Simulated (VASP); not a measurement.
Given:

```yaml
crystal:
  lattice:
    - [1.59455, -2.76184, 0.00000]
    - [1.59455, 2.76184, 0.00000]
    - [0.00000, 0.00000, 13.86034]
  atoms:
    - { symbol: W, position: [0.33333, 0.66667, 0.25000] }
    - { symbol: W, position: [0.66667, 0.33333, 0.75000] }
    - { symbol: S, position: [0.33333, 0.66667, 0.86335] }
    - { symbol: S, position: [0.66667, 0.33333, 0.36335] }
    - { symbol: S, position: [0.66667, 0.33333, 0.13665] }
    - { symbol: S, position: [0.33333, 0.66667, 0.63665] }
```

Level of theory: PBE GGA, VASP's PBE PAW potentials (set 64) (plane waves; VASP). Settings: 480 eV cut-off, 12×12×4 Γ-centred mesh, Gaussian smearing of 0.050 eV, potentials W_sv S.

Without a dispersion term in the relaxation, distances and binding between the weakly bound layers, chains or molecules are unreliable, and so is what depends on them. Unless said otherwise, spin-orbit coupling is left out, though it shifts the bands of the heavy elements here.

Each row applies one change to this cell, which was relaxed at other settings and keeps the small stress of the first row; at a fixed cut-off the stress holds a Pulay part, so it need not integrate to ΔE exactly. Stress is in GPa, positive when the cell is compressed; gaps are those on the k-mesh, and 0.00 means metallic.

```tsv
change	ΔE (meV/atom)	σxx	σyy	σzz	largest shear component, with its sign (GPa)	largest force (eV/Å)	gap (eV)
none	0.0	-0.14	-0.14	0.05	0.00	0.015	1.49
isotropic strain of +0.5 % with the ions relaxed	0.7	-1.34	-1.34	0.12	0.00	0.000	1.39
isotropic strain of -0.5 % with the ions relaxed	1.0	1.22	1.22	0.23	0.00	0.000	1.49
isotropic strain of +1.0 % with the ions relaxed	3.0	-2.53	-2.53	0.08	0.00	0.000	1.28
isotropic strain of -1.0 % with the ions relaxed	3.7	2.60	2.60	0.29	0.00	0.000	1.49
isotropic strain of +1.5 % with the ions relaxed	6.8	-3.66	-3.66	0.04	0.00	0.001	1.18
isotropic strain of -1.5 % with the ions relaxed	8.1	4.06	4.06	0.37	0.00	0.000	1.49
isotropic strain of +2.0 % with the ions relaxed	12.1	-4.73	-4.73	0.01	0.00	0.001	1.08
isotropic strain of -2.0 % with the ions relaxed	14.5	5.59	5.59	0.46	0.00	0.000	1.49
isotropic strain of +2.5 % with the ions relaxed	…	…	…	…	…	…	…
isotropic strain of -2.5 % with the ions relaxed	…	…	…	…	…	…	…
isotropic strain of +3.0 % with the ions relaxed	27.2	-6.71	-6.71	-0.03	0.00	0.000	0.89
isotropic strain of -3.0 % with the ions relaxed	32.9	8.91	8.91	0.68	0.00	0.001	1.48
```

Fill in the missing entries.

- isotropic strain of +2.5 % with the ions relaxed, ΔE (meV/atom): 19.0
- isotropic strain of +2.5 % with the ions relaxed, σxx: -5.75
- isotropic strain of +2.5 % with the ions relaxed, σyy: -5.75
- isotropic strain of +2.5 % with the ions relaxed, σzz: -0.01
- isotropic strain of +2.5 % with the ions relaxed, largest shear component, with its sign (GPa): 0.00
- isotropic strain of +2.5 % with the ions relaxed, largest force (eV/Å): 0.000
- isotropic strain of +2.5 % with the ions relaxed, gap (eV): 0.98
- isotropic strain of -2.5 % with the ions relaxed, ΔE (meV/atom): 22.7
- isotropic strain of -2.5 % with the ions relaxed, σxx: 7.20
- isotropic strain of -2.5 % with the ions relaxed, σyy: 7.20
- isotropic strain of -2.5 % with the ions relaxed, σzz: 0.55
- isotropic strain of -2.5 % with the ions relaxed, largest shear component, with its sign (GPa): 0.00
- isotropic strain of -2.5 % with the ions relaxed, largest force (eV/Å): 0.000
- isotropic strain of -2.5 % with the ions relaxed, gap (eV): 1.49

Failed runs are left out, and for metals the shear rows, which the mesh's noise covers.

The compound is WS2 in the 2H layered structure.
